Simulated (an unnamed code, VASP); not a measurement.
# TlI3 in two plane-wave programs, part 2 of 2

Aim: how closely do two programs agree when they are given the same cell, functional and k mesh? The cell is generated by rule, not measured, and may not be a known phase. The cell is taken from a series of runs on this material, whose earlier steps may have relaxed, scaled, displaced or heated it; both programs get it as it stands.

VASP 6.6.1 and the unnamed code.

So far: Starting point; VASP: zone-centre phonons, LDA.

The structure was built from a prototype and need not be the compound's stable phase.

## Step 3: unnamed code: zone-centre phonons, LDA

Level of this step: the unnamed code beside VASP: Kohn-Sham DFT, plane waves, LDA (unnamed code).

Unnamed-code runs on norm-conserving files, of PseudoDojo where its log says so.

The same cell, functional (in two slightly different forms), mesh and smearing now go to the unnamed code, which takes its cutoff from its data sets.

File input.yaml:

```yaml
crystal:
  lattice:
    - [5.7829632493, 0.0, 0.0]
    - [0.0, 5.7829632493, 0.0]
    - [0.0, 0.0, 5.7829632493]
  atoms:
    - { symbol: Tl, position: [0.0, 0.0, 0.0] }
    - { symbol: I, position: [0.5, 0.0, 0.0] }
    - { symbol: I, position: [0.0, 0.5, 0.0] }
    - { symbol: I, position: [0.0, 0.0, 0.5] }
kpoints:
  mp_grid: { grid: [6, 6, 6] }
hamiltonian:
  xc: lda
  pseudopotentials: { kind: nc, accuracy: standard }
scf:
  occupations: { method: methfessel_paxton, width: 0.27211 }
output:
  eigenvalues: true
phonons:
  method: dfpt
```

The run is started by

```sh
$ dft run input.yaml --threads 4 --pin off --max-ram 8192MiB --backend cpu --events-out ev --progress --plain --runs-dir out
```

The program printed:

```text
zone centre: on kpoints.mp_grid the ground state, and the responses unless they are solved on pairs of k-points, stand on 64 of the mesh's 216 k-points, reduced under 8 symmetry operations, with k and −k counted as one. Each operation leaves every solved displacement unchanged or reverses it
Engine: dft, aarch64-unknown-linux-gnu
Pseudopotentials: kind: nc
Pseudopotential: Tl, nc, valence charge 13, recommended cutoff 843.552974 eV (normal), Tl.nc.paw (PseudoDojo's, or run here from an input of PseudoDojo's; its table is named by hamiltonian.pseudopotentials.accuracy)
Pseudopotential: I, nc, valence charge 7, recommended cutoff 952.398519 eV (normal), I.nc.paw (PseudoDojo's, or run here from an input of PseudoDojo's; its table is named by hamiltonian.pseudopotentials.accuracy)
Functional definition: SPW92
  exchange = slater_x
  correlation = pw_c
Crystal: 4 atoms, lattice volume = 193.398 Å³
Basis set: ecut = 952.398519 eV, 12965 PW (Γ), exchange–correlation on 120×120×120 points (8 copies of the dense FFT grid, shifted against one another)
Bands: 21, of which v1, the nominal top of the filled ones, is band 17 counted from 1 (16 counted from 0)
Symmetry: 48 space group operations
k-points: 64 of 216 (irreducible under 8 space group operations)
Non-local potential: Tl, projectors of the file, l = 0: 2, l = 1: 2, l = 2: 2
Non-local potential: I, projectors of the file, l = 0: 2, l = 1: 2, l = 2: 2, l = 3: 2
Initial density: superposition of atomic densities (chi_scale 0.1, normalization cell, long waves kept (reshape's long-wave potential 0.02 eV rms))
Initial wavefunctions: pseudopotential atomic-orbital guess
Functional: x = slater, c = lda
SCF iter   1: F=—  HF=-2713.935383 eV  |F-HF|=—  |Δ(HF+E_count)|=         —  Δρ=1.82e-2  dr2=1.24e0  ethr=3.10e-3  ⟨swp⟩=6.5  Hψ=6957  notcnv=0
preconditioner: auto → LDOS  [metal: Δε(μ)=0.024 eV  Ē_g=11.089 eV  σ=0.272 eV  W_gap=0.07  n_scr=26 (ndim 8)  ℏωp=15.6 eV  f_vac=0.179  D(μ)=4.92/eV (n_scr^D=26)  β→1.0]
SCF iter   2: F=—  HF=-2713.516089 eV  |F-HF|=—  |Δ(HF+E_count)|=   4.19e-1  S|Δr|=    0.00e0  Δρ=5.86e-3  dr2=3.73e-2  ethr=3.10e-3  ⟨swp⟩=2.5  Hψ=3041  notcnv=0
SCF iter   3: F=—  HF=-2713.501540 eV  |F-HF|=—  |Δ(HF+E_count)|=   1.45e-2  S|Δr|=    0.00e0  Δρ=1.64e-3  dr2=3.98e-3  ethr=1.10e-4  ⟨swp⟩=2.2  Hψ=2202  notcnv=0
SCF iter   4: F=—  HF=-2713.499827 eV  |F-HF|=—  |Δ(HF+E_count)|=   1.71e-3  S|Δr|=    0.00e0  Δρ=1.03e-4  dr2=1.19e-5  ethr=1.17e-5  ⟨swp⟩=2.2  Hψ=2159  notcnv=0
SCF iter   5: F=—  HF=-2713.499824 eV  |F-HF|=—  |Δ(HF+E_count)|=   2.63e-6  S|Δr|=    0.00e0  Δρ=1.59e-5  dr2=5.85e-7  ethr=3.49e-8  ⟨swp⟩=3.2  Hψ=3086  notcnv=0
SCF iter   6: F=—  HF=-2713.499773 eV  |F-HF|=—  |Δ(HF+E_count)|=   5.07e-5  S|Δr|=    0.00e0  Δρ=5.06e-6  dr2=5.65e-8  ethr=1.72e-9  ⟨swp⟩=2.7  Hψ=2407  notcnv=0
SCF iter   7: F=—  HF=-2713.499773 eV  |F-HF|=—  |Δ(HF+E_count)|=   2.11e-8  S|Δr|=    0.00e0  Δρ=8.17e-7  dr2=1.84e-9  ethr=1.66e-10  ⟨swp⟩=2.6  Hψ=2579  notcnv=0
SCF iter   8: F=—  HF=-2713.499773 eV  |F-HF|=—  |Δ(HF+E_count)|=  7.13e-10  S|Δr|=    0.00e0  Δρ=1.18e-7  dr2=2.58e-11  ethr=5.42e-12  ⟨swp⟩=2.4  Hψ=2405  notcnv=0
SCF iter   9: F=-2713.499773 eV  HF=-2713.499773 eV  |F-HF|=9.09e-13  |Δ(HF+E_count)|=  4.09e-12  S|Δr|=    0.00e0  Δρ=1.27e-8  dr2=4.12e-13  ethr=1.00e-12  ⟨swp⟩=9.6  Hψ=9767  notcnv=0
SCF 1 converged in 9 iterations: F = -2713.499773 eV  dr2 = 4.12e-13
DFPT response loops at Γ: preconditioner auto → none (partly filled bands, converged f_vac=0.188); β = 0.50; Broyden in place of MSR1
SCF converged after 9 iterations
Stability not checked: this state was not tested for a lower state beside it, because cold or Methfessel-Paxton smearing, or corrected tetrahedra, fill the levels in a way that the test cannot read (fill_not_monotonic; see scf.lower_state_search)
Free energy (F): -2713.499773 eV
Harris-Foulkes:  -2713.499773 eV  (|F-HF|=9.09e-13)
Internal energy: -2713.500813 eV  (E = F + TS)
E sigma→0 (E₀):  -2713.500033 eV
Entropy (-TS):   0.001039 eV (0.260 meV/atom)
Fermi energy:    1.641489 eV
--- Per-component energies (eV) ---
  E_band       = -162.729502
  E_kinetic    = 1116.160197
  E_local      = -2332.495298  (includes V_loc(G=0)·N_el)
  E_nonlocal   = -121.987966
  E_hartree    = 859.615117
  E_xc         = -840.104540
  E_vxc        = -543.636649  (∫ρ·V_xc dr)
  E_ewald      = -1394.688322
  E_smearing   = 0.001039  (= −TS)
  E_closure    = 0.000000  (closes the sum)
  Σ components = -2713.499773   (vs F -2713.499773, Δ=0.00e0)
--- Band table (eV; the first three rows and the last of 64) ---
  k-point 0: bands = [... 13 lower, 0.8802, 0.8802, 1.0291, 1.0291, 1.0291, 6.2191, 7.9979, 7.9979]
  k-point 1: bands = [... 13 lower, 0.8267, 0.8352, 0.9947, 0.9947, 1.1047, 6.4874, 8.0611, 8.2095]
  k-point 2: bands = [... 13 lower, 0.6672, 0.7489, 0.9769, 0.9769, 1.7717, 7.0193, 7.2972, 8.2110]
  k-point 63: bands = [... 13 lower, 1.1922, 1.7322, 1.7322, 1.7322, 4.7788, 4.7788, 4.7788, 4.8340]
--- Phonons (Γ-DFPT): 3 representative perturbations + reference, on 64 of 216 k-points (Σ response iterations 9) ---
  k mesh reduced under 8 symmetry operations, with k and −k counted as one. Each operation leaves every solved displacement unchanged or reverses it
  ASR residual: 1.813e-5 → 0.000e0 eV/Å²; symmetrization residual: 6.896e-6 eV/Å²
  ASR residual per site (eV/Å²): 1.30e-5 1.81e-5 1.81e-5 1.81e-5
  Γ frequencies (cm⁻¹): -46.92 -46.92 -46.92 -29.47 -29.47 -29.47 0.00 0.00 0.00 137.17 137.17 137.17
  non-analytic LO–TO correction: not included (Born effective charges unavailable; polar crystals: no LO–TO splitting at Γ)
```

The job ended after 78 s (4 threads of Arm Neoverse V2, shared host; peak memory 3.5 GiB).

In the SCF lines HF is the Harris–Foulkes energy and dr2 the Hartree energy of the density residual, in eV; the loop may stop once dr2 is under the threshold and the program's other checks hold. Hψ counts applications of the Hamiltonian.

## Step 4: Differences

Known differences besides the potentials themselves: the cutoff is 952.399 eV in the unnamed code and 500 eV in VASP; VASP's log shows a relativistic correction to its local exchange, the unnamed code's none. Total energies have different zeros and are not compared.

Both answers:

```csv
quantity,unnamed code,VASP,difference
"optical mode 1 to 3 (imaginary, printed as negative) (cm⁻¹)",-46.9,-46.9,0.0
"optical mode 4 to 6 (imaginary, printed as negative) (cm⁻¹)",-29.5,-29.6,+0.1
optical mode 7 to 9 (cm⁻¹),137.2,138.1,-0.69 %
```

Modes are paired by rising frequency, not by their patterns, so a pair may set unlike modes beside each other; they are those without the splitting of longitudinal modes.

## Step 5: Summary of results

```yaml
r_m_s_difference_of_the_optical_zone_centre_modes_each_program_s_sorted_by_frequency_zone_centre_phonons_lda: 0.55 cm⁻¹
difference_in_optical_mode_7_to_9_zone_centre_phonons_lda: -0.7 %
```

The r.m.s. difference of the optical zone-centre modes, each program's sorted by frequency is 0.55 cm⁻¹ (zone-centre phonons, LDA). Among the rows given in per cent, the largest difference of the zone-centre phonons, LDA pair is in optical mode 7 to 9, -0.7 %. 1 further pair of this series is not shown here. Such differences can come from data sets, numerical settings and the points named under the comparisons, not from the functional's error against experiment.

[Lines on the potential files, build, host, timing and source positions are cut from VASP's logs without a mark.]

[Logs are printed without paths, hosts, clocks, repeated set-up lines and the standing remarks that a program may print on its own settings, such as how far it seeks lower states.]

[Hosts, paths, dates, database ids (printed as entryN), source tags and the programs' standing remarks are cut or masked in the printed files.]

[VASP runs that did not converge can be left out without a line of their own.]
